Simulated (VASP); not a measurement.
**SiHg2: band edges, masses and strain**

The runs below take SiHg2 at its given cell and follow the band edges through several levels. The cell is generated by rule, not measured, and may not be a known phase.

Method: PBEsol; plane waves and PAW (Si, Hg), in the first sound run; inputs show where later runs differ, in VASP 6.6.1.

The structure was built from a prototype and need not be the compound's stable phase.

### 1. Set-up

Symmetry: Fm-3m, No. 225, cubic system. Conventional cell: a = 5.852 Å, b = 5.852 Å, c = 5.852 Å, α = 90.00°, β = 90.00°, γ = 90.00°. Nearest to Si lie 8 Hg at 2.53 Å. Nearest to Hg lie 4 Si at 2.53 Å. Farther neighbours are not listed.

### 2. Relaxation of the atoms

The cell is kept as given; the atoms are relaxed first, so that no residual force shifts the band edges.

INCAR

```
SYSTEM = SiHg2
PREC = Accurate
ENCUT = 400
EDIFF = 1E-06
NELM = 100
ISMEAR = 0
SIGMA = 0.02
LREAL = .FALSE.
ALGO = Normal
GGA = PS
NBANDS = 20
LORBIT = 11
LWAVE = .FALSE.
LCHARG = .FALSE.
KPAR = 4
IBRION = 2
NSW = 40
ISIF = 2
EDIFFG = -0.005
```

POSCAR

```
SiHg2
1.0
    0.0000000000      2.9257800000      2.9257800000
    2.9257800000      0.0000000000      2.9257800000
    2.9257800000      2.9257800000      0.0000000000
Si Hg
1 2
Direct
    0.0000000000      0.0000000000      0.0000000000
    0.2500000000      0.2500000000      0.2500000000
    0.7500000000      0.7500000000      0.7500000000
```

KPOINTS

```
Automatic mesh
0
Gamma
8 8 8
0 0 0
```

PAW data sets: Si and Hg (PBE family, release 64).

Run with:

```console
mpirun -np 4 vasp_std
```

What it wrote:

```text
[banner, memory and clock lines left out]
running    4 mpi-ranks, on    1 nodes
 distrk:  each k-point on    1 cores,    4 groups
 distr:  one band on    1 cores,    1 groups

 POSCAR found type information on POSCAR SiHg
 POSCAR found :  2 types and       3 ions
|                                                                             |
|               ----> ADVICE to this user running VASP <----                  |
|                                                                             |
|     You enforced a specific xc type in the INCAR file but a different       |
|     [... a line on the potential file left out ...]
|     I HOPE YOU KNOW WHAT YOU ARE DOING!                                     |
|                                                                             |

 LDA part: xc-table for (Slater+PW92), standard interpolation
 POSCAR, INCAR and KPOINTS ok, starting setup
 FFT: planning ... GRIDC
 FFT: planning ... GRID_SOFT
 FFT: planning ... GRID
 WAVECAR not read
 entering main loop
       N       E                     dE             d eps       ncg     rms          rms(c)
DAV:   1     0.180358810812E+03    0.18036E+03   -0.12379E+04  1160   0.109E+03
DAV:   2    -0.668245311031E+00   -0.18103E+03   -0.17604E+03  1232   0.316E+02
DAV:   3    -0.536962425025E+01   -0.47014E+01   -0.46766E+01  1396   0.544E+01
DAV:   4    -0.539062199957E+01   -0.20998E-01   -0.20988E-01  1248   0.338E+00
DAV:   5    -0.539075514101E+01   -0.13314E-03   -0.13314E-03  1340   0.277E-01    0.186E+01
DAV:   6    -0.461769617347E+01    0.77306E+00   -0.16641E+00  1464   0.155E+01    0.123E+01
DAV:   7    -0.456016354152E+01    0.57533E-01   -0.25127E-01  1276   0.360E+00    0.468E+00
DAV:   8    -0.455039997338E+01    0.97636E-02   -0.30247E-02  1240   0.199E+00    0.386E-01
DAV:   9    -0.455010932705E+01    0.29065E-03   -0.16002E-03  1312   0.490E-01    0.164E-01
DAV:  10    -0.455008037070E+01    0.28956E-04   -0.84493E-05  1292   0.611E-02    0.505E-02
DAV:  11    -0.455008272704E+01   -0.23563E-05   -0.28460E-05  1280   0.553E-02    0.117E-02
DAV:  12    -0.455008204152E+01    0.68552E-06   -0.33670E-06  1192   0.238E-02
   1 F= -.45500820E+01 E0= -.45499910E+01  d E =-.455008E+01
 curvature:   0.00 expect dE= 0.000E+00 dE for cont linesearch  0.000E+00
 trial: gam= 0.00000 g(F)=  0.128E-48 g(S)=  0.000E+00 ort = 0.000E+00 (trialstep = 0.100E+01)
 search vector abs. value=  0.100E-09
 reached required accuracy - stopping structural energy minimisation
```

Run time: 11 s. Hardware: 4 MPI ranks of Intel Xeon Platinum 8259CL at 2.50GHz (Skylake/Cascade Lake), shared host; peak memory 0.62 GiB; 40 s of CPU time.

Lines that name or quote the potential files are left out of all logs, and their timing lines are given in words.

From OUTCAR (step 2):

```text
ion  position               nearest neighbor table
   1  0.000  0.000  0.000-   2 2.53   3 2.53   3 2.53   3 2.53   3 2.53   2 2.53   2 2.53   2 2.53

  LATTYP: Found a face centered cubic cell.
 ALAT       =     5.8515600000

 Subroutine GETGRP returns: Found 48 space group operations
 (whereof 48 operations were pure point group operations)

The static configuration has the point symmetry O_h .

 Found     29 irreducible k-points:

   k-points           NKPTS =     29   k-points in BZ     NKDIM =     29   number of bands    NBANDS=     20

   dimension x,y,z NGX =    28 NGY =   28 NGZ =   28
   dimension x,y,z NGXF=    56 NGYF=   56 NGZF=   56

   ENCUT  =  400.0 eV  29.40 Ry    5.42 a.u.   6.75  6.75  6.75*2*pi/ulx,y,z

   NELECT =      28.0000    total number of electrons

 k-points in reciprocal lattice and weights: Automatic mesh
   0.00000000  0.00000000  0.00000000       0.002
   0.12500000  0.00000000  0.00000000       0.016
   0.25000000  0.00000000  0.00000000       0.016
   0.37500000  0.00000000  0.00000000       0.016
   0.50000000  0.00000000  0.00000000       0.008
   0.12500000  0.12500000  0.00000000       0.012
   0.25000000  0.12500000  0.00000000       0.047
   0.37500000  0.12500000  0.00000000       0.047
   0.50000000  0.12500000  0.00000000       0.047
[...]
-0.37500000  0.50000000  0.12500000       0.023
  -0.25000000  0.50000000  0.25000000       0.012

 average (electrostatic) potential at core
       1 -83.0003       2 -37.6014       3 -37.6014

 E-fermi :   7.3921

 k-point     1 :       0.0000    0.0000    0.0000
  band No.  band energies     occupation
    ...
      7      -0.5027      2.00000
      8      -0.5027      2.00000
      9      -0.5027      2.00000
     10       0.4709      2.00000
     11       0.4709      2.00000
     12       7.9041      0.00000
     13       8.4648      0.00000
     14       8.4648      0.00000
     15       8.4648      0.00000
     16       9.0981      0.00000
    ...

 k-point     2 :       0.1250    0.0000    0.0000
  band No.  band energies     occupation
    ...
      8      -0.5788      2.00000
      9      -0.5788      2.00000
     10       0.2705      2.00000
     11       0.2705      2.00000
     12       5.9390      2.00000
     13       7.7518      0.00000
     14       8.0788      0.00000
     15       8.0788      0.00000
     16       9.6583      0.00000
     17       9.6583      0.00000
    ...

 k-point     3 :       0.2500    0.0000    0.0000
  band No.  band energies     occupation
    ...
      8      -0.8052      2.00000
      9      -0.8052      2.00000
     10      -0.2370      2.00000
     11      -0.2370      2.00000
     12       3.1905      2.00000
     13       7.4069      0.29405
     14       7.6993      0.00000
     15       7.6993      0.00000
     16      10.2749      0.00000
     17      10.2749      0.00000
    ...

  Total       12.2154809     12.2154809     12.2154809     -0.0000000     -0.0000000      0.0000000
  in kB      390.7204626    390.7204626    390.7204626     -0.0000000     -0.0000000      0.0000000
  external PRESSURE =     390.7204626 kB  Pullay stress =       0.0000000 kB

  energy-cutoff  :      400.00
  volume of cell :       50.09
      direct lattice vectors                 reciprocal lattice vectors
     0.000000000  2.925780000  2.925780000    -0.170894599  0.170894599  0.170894599
     2.925780000  0.000000000  2.925780000     0.170894599 -0.170894599  0.170894599
     2.925780000  2.925780000  0.000000000     0.170894599  0.170894599 -0.170894599

 POSITION                                       TOTAL-FORCE (eV/Angst)
 -----------------------------------------------------------------------------------
      0.00000      0.00000      0.00000         0.000000      0.000000      0.000000
      1.46289      1.46289      1.46289         0.000000      0.000000     -0.000000
      4.38867      4.38867      4.38867        -0.000000     -0.000000     -0.000000
 -----------------------------------------------------------------------------------
    total drift:                                0.000000      0.000000      0.000000

  FREE ENERGIE OF THE ION-ELECTRON SYSTEM (eV)
  ---------------------------------------------------
  free  energy   TOTEN  =        -4.5500820415 eV

  energy  without entropy=       -4.5499000154  energy(sigma->0) =       -4.54999103

 reached required accuracy - stopping structural energy minimisation

 total charge
# of ion       s       p       d       tot
------------------------------------------
    1        0.786   0.896   0.000   1.681
    2        0.880   0.662   9.316  10.858
    3        0.880   0.662   9.316  10.858
--------------------------------------------------
tot          2.546   2.219  18.631  23.397

[... 3 further parts left out ...]
```

The PAW data sets were made with PBE, which is usual practice but a small mismatch for other functionals. The run keeps the 48 symmetry operations of its start, so it cannot find a distortion of lower symmetry.

The forces vanish from the start, and no atom moves.

Numbers from this step:

```
SCF cycles              : 12
electrons               : 28
bands                   : 20
irreducible k-points    : 29
symmetry operations     : 48
free energy (TOTEN)     : -4.550 eV
energy at zero smearing : -4.550 eV
Fermi energy            : 7.392 eV
pressure                : 39.07 GPa
metallic                : yes
```

### 3. Bands on a dense mesh

A dense even mesh and a path are solved together, since either alone can miss a band edge.

INCAR, as its differences from that of step 2:

```diff
@@ -10,3 +10,3 @@
 GGA = PS
-NBANDS = 20
+NBANDS = 27
 LORBIT = 11
@@ -15,5 +15,2 @@
 KPAR = 4
-IBRION = 2
-NSW = 40
 ISIF = 2
-EDIFFG = -0.005
```

POSCAR is that of step 2.

KPOINTS

```
Automatic mesh
0
Gamma
12 12 12
0 0 0
```

KPOINTS_OPT

```
Line mode
24
Line-mode
Reciprocal
  0.00000000   0.00000000   0.00000000 GAMMA
  0.50000000   0.00000000   0.50000000 X

  0.50000000   0.00000000   0.50000000 X
  0.50000000   0.25000000   0.75000000 W

  0.50000000   0.25000000   0.75000000 W
  0.37500000   0.37500000   0.75000000 K

  0.37500000   0.37500000   0.75000000 K
  0.00000000   0.00000000   0.00000000 GAMMA

  0.00000000   0.00000000   0.00000000 GAMMA
  0.50000000   0.50000000   0.50000000 L

  0.50000000   0.50000000   0.50000000 L
  0.62500000   0.25000000   0.62500000 U

  0.62500000   0.25000000   0.62500000 U
  0.50000000   0.25000000   0.75000000 W

  0.50000000   0.25000000   0.75000000 W
  0.50000000   0.50000000   0.50000000 L

  0.50000000   0.50000000   0.50000000 L
  0.37500000   0.37500000   0.75000000 K

  0.62500000   0.25000000   0.62500000 U
  0.50000000   0.00000000   0.50000000 X
```

Run with:

```console
mpirun -np 4 vasp_std
```

What it wrote:

```text
[banner, memory and clock lines left out]
running    4 mpi-ranks, on    1 nodes
 distrk:  each k-point on    1 cores,    4 groups
 distr:  one band on    1 cores,    1 groups

 POSCAR found type information on POSCAR SiHg
 POSCAR found :  2 types and       3 ions
 [... a notice as in an earlier step ...]

 LDA part: xc-table for (Slater+PW92), standard interpolation
 POSCAR, INCAR and KPOINTS ok, starting setup
 FFT: planning ... GRIDC
 FFT: planning ... GRID_SOFT
 FFT: planning ... GRID
 WAVECAR not read
 entering main loop
       N       E                     dE             d eps       ncg     rms          rms(c)
DAV:   1     0.188491127958E+03    0.18849E+03   -0.11681E+04  3888   0.813E+02
DAV:   2    -0.263838345531E-01   -0.18852E+03   -0.17733E+03  4301   0.252E+02
DAV:   3    -0.538577694688E+01   -0.53594E+01   -0.53292E+01  4548   0.451E+01
DAV:   4    -0.540320636921E+01   -0.17429E-01   -0.17425E-01  4339   0.263E+00
DAV:   5    -0.540327550065E+01   -0.69131E-04   -0.69131E-04  4349   0.166E-01    0.186E+01
DAV:   6    -0.461951144624E+01    0.78376E+00   -0.10188E+00  4830   0.116E+01    0.126E+01
DAV:   7    -0.456015963558E+01    0.59352E-01   -0.18835E-01  4478   0.261E+00    0.464E+00
DAV:   8    -0.455060306787E+01    0.95566E-02   -0.29643E-02  4325   0.162E+00    0.310E-01
DAV:   9    -0.455022260449E+01    0.38046E-03   -0.12975E-03  4351   0.359E-01    0.121E-01
DAV:  10    -0.455018649009E+01    0.36114E-04   -0.83205E-05  4401   0.475E-02    0.408E-02
DAV:  11    -0.455018917187E+01   -0.26818E-05   -0.24103E-05  4547   0.415E-02    0.129E-02
DAV:  12    -0.455018813535E+01    0.10365E-05   -0.19211E-06  3464   0.146E-02    0.668E-03
DAV:  13    -0.455018804940E+01    0.85957E-07   -0.71915E-07  3006   0.809E-03
   1 F= -.45501880E+01 E0= -.45500853E+01  d E =-.205447E-03
 Start KPOINTS_OPT (optional k-point list driver)
k-point batch [1-72\240]
       N       E                     dE             ncg
DAV:   1     0.127456156137E+05   -0.39319E+05     3912
DAV:   2    -0.101967302475E+04   -0.13765E+05     4359
DAV:   3    -0.141293229159E+04   -0.39326E+03     4646
DAV:   4    -0.141418731278E+04   -0.12550E+01     4446
DAV:   5    -0.141419232905E+04   -0.50163E-02     4439
DAV:   6    -0.141419236052E+04   -0.31462E-04     4501
DAV:   7    -0.141419236073E+04   -0.21662E-06     3399
[...]
k-point batch [217-240\240]
       N       E                     dE             ncg
DAV:   1     0.433058253026E+05   -0.16983E+05     1296
DAV:   2     0.387645093680E+05   -0.45413E+04     1402
DAV:   3     0.386355366726E+05   -0.12897E+03     1637
DAV:   4     0.386351221546E+05   -0.41452E+00     1450
DAV:   5     0.386351205158E+05   -0.16389E-02     1540
DAV:   6     0.386351205055E+05   -0.10218E-04     1482
DAV:   7     0.386351205055E+05   -0.71435E-07     1218
```

The job ended after 62 s (4 MPI ranks; peak memory 0.89 GiB).

Parts of OUTCAR (step 3):

```text
The static configuration has the point symmetry O_h .

 Found     72 irreducible k-points:

   k-points           NKPTS =     72   k-points in BZ     NKDIM =     72   number of bands    NBANDS=     27

   NELECT =      28.0000    total number of electrons

 E-fermi :   7.3214

 k-point     1 :       0.0000    0.0000    0.0000
  band No.  band energies     occupation
    ...
      7      -0.5055      2.00000
      8      -0.5055      2.00000
      9      -0.5055      2.00000
     10       0.4676      2.00000
     11       0.4676      2.00000
     12       7.9103      0.00000
     13       8.4643      0.00000
     14       8.4643      0.00000
     15       8.4643      0.00000
     16       9.1043      0.00000
    ...

 k-point     2 :       0.0833    0.0000    0.0000
  band No.  band energies     occupation
    ...
      8      -0.5392      2.00000
      9      -0.5392      2.00000
     10       0.3763      2.00000
     11       0.3763      2.00000
     12       6.8883      2.00000
     13       7.8770      0.00000
     14       8.2390      0.00000
     15       8.2390      0.00000
     16       9.4137      0.00000
     17       9.4137      0.00000
    ...

  Total       12.2186623     12.2186623     12.2186623      0.0000000     -0.0000000      0.0000000
  in kB      390.8222202    390.8222202    390.8222202      0.0000000     -0.0000000      0.0000000
  external PRESSURE =     390.8222202 kB  Pullay stress =       0.0000000 kB

 POSITION                                       TOTAL-FORCE (eV/Angst)
 -----------------------------------------------------------------------------------
      0.00000      0.00000      0.00000        -0.000000      0.000000     -0.000000
      1.46289      1.46289      1.46289        -0.000000      0.000000      0.000000
      4.38867      4.38867      4.38867         0.000000     -0.000000     -0.000000
 -----------------------------------------------------------------------------------
    total drift:                                0.000000      0.000000     -0.000000

  FREE ENERGIE OF THE ION-ELECTRON SYSTEM (eV)
  ---------------------------------------------------
  free  energy   TOTEN  =        -4.5501880494 eV

  energy  without entropy=       -4.5499826028  energy(sigma->0) =       -4.55008533

 total charge
# of ion       s       p       d       tot
------------------------------------------
    1        0.785   0.900   0.000   1.685
    2        0.876   0.662   9.317  10.856
    3        0.876   0.662   9.317  10.856
--------------------------------------------------
tot          2.537   2.225  18.635  23.397

[... 6 parts as in an earlier step ...]

[... 6 further parts left out ...]
```

Numbers from this step:

| Quantity | Value |
| --- | --- |
| SCF cycles | 13 |
| bands | 27 |
| irreducible k-points | 72 |
| Fermi energy | 7.321 eV |
| pressure | 39.08 GPa |

Electronic bands along the path, in eV, zero at the Fermi level; # counts the bands kept:

| point | #7 | #8 | #9 | #10 | #11 | #12 | #13 | #14 |
| --- | --- | --- | --- | --- | --- | --- | --- | --- |
| Γ | -6.85 | 0.59 | 1.14 | 1.14 | 1.14 | 1.78 | 1.78 | 1.78 |
| 0.48 of the way | -6.88 | -1.89 | -1.81 | -1.81 | -1.13 | 2.48 | 4.89 | 4.89 |
| X | -6.91 | -5.46 | -3.90 | -3.90 | -1.76 | 2.01 | 7.80 | 8.31 |
| 0.52 of the way | -6.96 | -5.40 | -4.79 | -4.47 | 0.24 | 2.89 | 5.97 | 6.72 |
| W | -6.24 | -5.24 | -5.24 | -5.18 | 3.09 | 3.09 | 4.60 | 4.82 |
| 0.52 of the way | -6.51 | -6.03 | -5.32 | -3.70 | 1.14 | 4.13 | 4.74 | 5.91 |
| K | -6.74 | -6.34 | -5.34 | -2.68 | -0.04 | 4.03 | 5.72 | 6.82 |
| 0.48 of the way | -7.71 | -3.93 | -3.19 | 0.27 | 1.09 | 3.12 | 3.92 | 4.18 |
| Γ | -6.85 | 0.59 | 1.14 | 1.14 | 1.14 | 1.78 | 1.78 | 1.78 |
| 0.48 of the way | -7.51 | -3.90 | 0.12 | 0.41 | 0.41 | 2.92 | 2.92 | 4.03 |
| L | -8.31 | -7.81 | -0.22 | 0.09 | 0.09 | 3.09 | 3.09 | 4.88 |
| 0.48 of the way | -7.75 | -7.31 | -2.79 | -1.14 | 0.74 | 3.35 | 4.65 | 6.37 |
| U | -6.74 | -6.34 | -5.34 | -2.68 | -0.04 | 4.03 | 5.72 | 6.82 |
| 0.48 of the way | -6.51 | -6.03 | -5.32 | -3.70 | 1.14 | 4.13 | 4.74 | 5.91 |
| W | -6.24 | -5.24 | -5.24 | -5.18 | 3.09 | 3.09 | 4.60 | 4.82 |
| 0.48 of the way | -7.26 | -7.18 | -3.30 | -2.27 | 1.82 | 2.63 | 5.64 | 6.05 |
| L | -8.31 | -7.81 | -0.22 | 0.09 | 0.09 | 3.09 | 3.09 | 4.88 |
| 0.52 of the way | -7.68 | -7.22 | -3.06 | -1.30 | 0.67 | 3.54 | 4.86 | 6.17 |
| K | -6.74 | -6.34 | -5.34 | -2.68 | -0.04 | 4.03 | 5.72 | 6.82 |
| jump to U | -6.74 | -6.34 | -5.34 | -2.68 | -0.04 | 4.03 | 5.72 | 6.82 |
| 0.52 of the way | -7.18 | -5.43 | -4.94 | -3.56 | -0.93 | 2.45 | 7.15 | 7.44 |
| X | -6.91 | -5.46 | -3.90 | -3.90 | -1.76 | 2.01 | 7.80 | 8.31 |

Of the projections kept (Si, Hg), the largest for each band there; the rest of the weight can lie on other orbitals:

| point | #7 | #8 | #9 | #10 | #11 | #12 | #13 | #14 |
| --- | --- | --- | --- | --- | --- | --- | --- | --- |
| Γ | Hg 1.00 | Si 0.74 | Hg 1.00 | Hg 1.00 | Hg 1.00 | Si 0.53 | Si 0.53 | Si 0.53 |
| X | Hg 1.00 | Hg 0.94 | Hg 0.68 | Hg 0.68 | Hg 1.00 | Hg 0.68 | - | Si 0.71 |
| W | Hg 0.79 | Hg 0.93 | Hg 0.93 | Hg 0.68 | Hg 0.79 | Hg 0.79 | Hg 0.66 | Hg 0.57 |
| K | Hg 0.87 | Hg 0.76 | Hg 0.94 | Hg 0.70 | Hg 0.88 | Hg 0.67 | Hg 0.61 | Hg 0.63 |
| Γ | Hg 1.00 | Si 0.74 | Hg 1.00 | Hg 1.00 | Hg 1.00 | Si 0.53 | Si 0.53 | Si 0.53 |
| L | Hg 0.93 | Hg 0.98 | Hg 0.65 | Hg 0.61 | Hg 0.61 | Hg 1.00 | Hg 1.00 | Hg 1.00 |

At 39.1 GPa the cell is away from the equilibrium volume of this level: left free, it would expand.

[end of part 1 of 3]

[Lines on the potential files, build, host, timing and source positions are cut from VASP's logs without a mark.]

[Logs are printed without paths, hosts, clocks, repeated set-up lines and the standing remarks that a program may print on its own settings, such as how far it seeks lower states.]

[Hosts, paths, dates, database ids (printed as entryN), source tags and the programs' standing remarks are cut or masked in the printed files.]

[In band tables of VASP the shares of atoms and orbitals are scaled to a sum of 1 inside the atoms' spheres.]
